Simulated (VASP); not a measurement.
All values below come from PBE GGA with D4 dispersion, VASP's PBE PAW potentials (set 64) (plane waves; VASP).

VASP input:

File KPOINTS:
```
k-points along high-symmetry lines
10
Line-mode
Reciprocal
  0.000000   0.000000   0.000000 ! GAMMA
 -0.000000   0.500000   0.000000 ! M

 -0.000000   0.500000   0.000000 ! M
 -0.333333   0.666667   0.000000 ! K

 -0.333333   0.666667   0.000000 ! K
  0.000000   0.000000   0.000000 ! GAMMA

  0.000000   0.000000   0.000000 ! GAMMA
  0.000000   0.000000   0.500000 ! A

  0.000000   0.000000   0.500000 ! A
 -0.000000   0.500000   0.500000 ! L

 -0.000000   0.500000   0.500000 ! L
 -0.333333   0.666667   0.500000 ! H

 -0.333333   0.666667   0.500000 ! H
  0.000000   0.000000   0.500000 ! A

 -0.000000   0.500000   0.500000 ! L
 -0.000000   0.500000   0.000000 ! M

 -0.333333   0.666667   0.500000 ! H
 -0.333333   0.666667   0.000000 ! K
```

**INCAR**
```
ALGO=Normal   ! blocked Davidson
SIGMA=0.05   ! width (eV)
LREAL=.FALSE.   ! projection in real space or not
EDIFF=1E-7
ISMEAR=0   ! Gaussian
IVDW=13   ! D4
ENCUT=520   ! plane-wave cut-off (eV)
NELM=100   ! most electronic steps
LCHARG=.FALSE.
ICHARG=11   ! fixed density
LORBIT=11   ! lm-projected
LASPH=.TRUE.
LMAXMIX=4   ! l cut-off of mixed one-centre charges
SYSTEM=TiB2
PREC=Accurate
GGA=PE   ! PBE
LWAVE=.FALSE.
```

### POSCAR
```
TiB2
1
    1.5045848366    -2.6060174073     0.0000000000
    1.5045848366     2.6060174073    -0.0000000000
   -0.0000000000     0.0000000000     3.1725017395
Ti B
1 2
Direct
  0.0000000000   0.0000000000   0.0000000000
  0.3333330000   0.6666670000   0.5000000000
  0.6666670000   0.3333330000   0.5000000000
```

POTCAR, in this order: Ti_sv B (PBE.64 set). Program: vasp_std. Read from the step before: CHGCAR.

Output

**OUTCAR**
```
 ion  position               nearest neighbor table
   1  0.000  0.000  0.000-   2 2.35   3 2.35   2 2.35   3 2.35   3 2.35   3 2.35   2 2.35   2 2.35
                             3 2.35   3 2.35   2 2.35   2 2.35
   2  0.333  0.667  0.500-   3 1.74   3 1.74   3 1.74   1 2.35   1 2.35   1 2.35   1 2.35   1 2.35
                             1 2.35
   3  0.667  0.333  0.500-   2 1.74   2 1.74   2 1.74   1 2.35   1 2.35   1 2.35   1 2.35   1 2.35
                             1 2.35
  LATTYP: Found a hexagonal cell.
 ALAT       =     3.0091696957
 C/A-ratio  =     1.0542781100
 Subroutine PRICEL returns:
 Original cell was already a primitive cell.
 Subroutine GETGRP returns: Found 24 space group operations
The static configuration has the point symmetry D_6h.
The dynamic configuration has the point symmetry D_6h.
 Subroutine INISYM returns: Found 24 space group operations
   k-points           NKPTS =     90   k-points in BZ     NKDIM =     90   number of bands    NBANDS=     13
   number of dos      NEDOS =    301   number of ions     NIONS =      3
   total plane-waves  NPLWV =  13824
   dimension x,y,z NGX =    24 NGY =   24 NGZ =   24
   dimension x,y,z NGXF=    48 NGYF=   48 NGZF=   48
   ions per type =               1   2
   PREC   = accura    normal or accurate (medium, high low for compatibility)
   ISTART =      0    job   : 0-new  1-cont  2-samecut
   ICHARG =     11    charge: 1-file 2-atom 10-const
...
```

**OSZICAR**
```
       N       E                     dE             d eps       ncg     rms          rms(c)
DAV:   1     0.127112955656E+03    0.12711E+03   -0.96014E+03  2350   0.163E+03
DAV:   2    -0.140859309082E+02   -0.14120E+03   -0.13705E+03  2440   0.394E+02
DAV:   3    -0.232225371657E+02   -0.91366E+01   -0.87378E+01  3544   0.899E+01
DAV:   4    -0.234332989343E+02   -0.21076E+00   -0.20943E+00  2665   0.126E+01
DAV:   5    -0.234401326171E+02   -0.68337E-02   -0.68326E-02  3452   0.198E+00
DAV:   6    -0.234402107811E+02   -0.78164E-04   -0.78162E-04  2680   0.188E-01
DAV:   7    -0.234402137922E+02   -0.30111E-05   -0.30113E-05  3460   0.269E-02
DAV:   8    -0.234402138191E+02   -0.26963E-07   -0.26787E-07  2090   0.241E-03
   1 F= -.24514585E+02 E0= -.24514166E+02  d E =-.838726E-03
```

**OUTCAR**
```
 val. band max:       10.2642154099   @ k =   0.0000   0.0000   0.3889

 cond. band min:      10.3784440438   @ k =  -0.1481   0.5741   0.0000



 k-point     1 :       0.0000    0.0000    0.0000
  band No.  band energies     occupation
      1     -46.5212      2.00000
      2     -22.8751      2.00000
      3     -22.5525      2.00000
      4     -22.5525      2.00000
      5      -3.3235      2.00000
      6       7.6007      2.00000
      7       7.6007      2.00000
      8       8.1266      2.00000
      9       8.1813      2.00000
     10      12.3308      0.00000
     11      12.3308      0.00000
     12      14.2102      0.00000
     13      14.2102      0.00000

 k-point     2 :       0.0000    0.0556    0.0000
  band No.  band energies     occupation
      1     -46.5194      2.00000
      2     -22.8728      2.00000
      3     -22.5663      2.00000
      4     -22.5556      2.00000
      5      -3.2628      2.00000
      6       7.4267      2.00000
      7       7.5923      2.00000
      8       8.0706      2.00000
      9       8.2107      2.00000
     10      12.3124      0.00000
     11      12.4432      0.00000
     12      13.9186      0.00000
     13      13.9576      0.00000

 k-point     3 :       0.0000    0.1111    0.0000
  band No.  band energies     occupation
      1     -46.5143      2.00000
      2     -22.8663      2.00000
      3     -22.6055      2.00000
      4     -22.5645      2.00000
      5      -3.0821      2.00000
      6       6.9410      2.00000
      7       7.5636      2.00000
      8       7.9249      2.00000
      9       8.2934      2.00000
     10      12.2597      0.00000
     11      12.7490      0.00000
     12      13.3683      0.00000
     13      13.5263      0.00000

 k-point     4 :       0.0000    0.1667    0.0000
  band No.  band energies     occupation
      1     -46.5063      2.00000
      2     -22.8563      2.00000
      3     -22.6652      2.00000
      4     -22.5781      2.00000
...
```

The density is held fixed in this step, so its total energy and stress have no physical meaning.

The compound is TiB2 in the AlB2 type structure. It is a metal at this level: the "val. band max" and "cond. band min" in the log are only the highest filled and lowest empty levels at the sampled k-points, and their difference is no band gap. It was relaxed first.
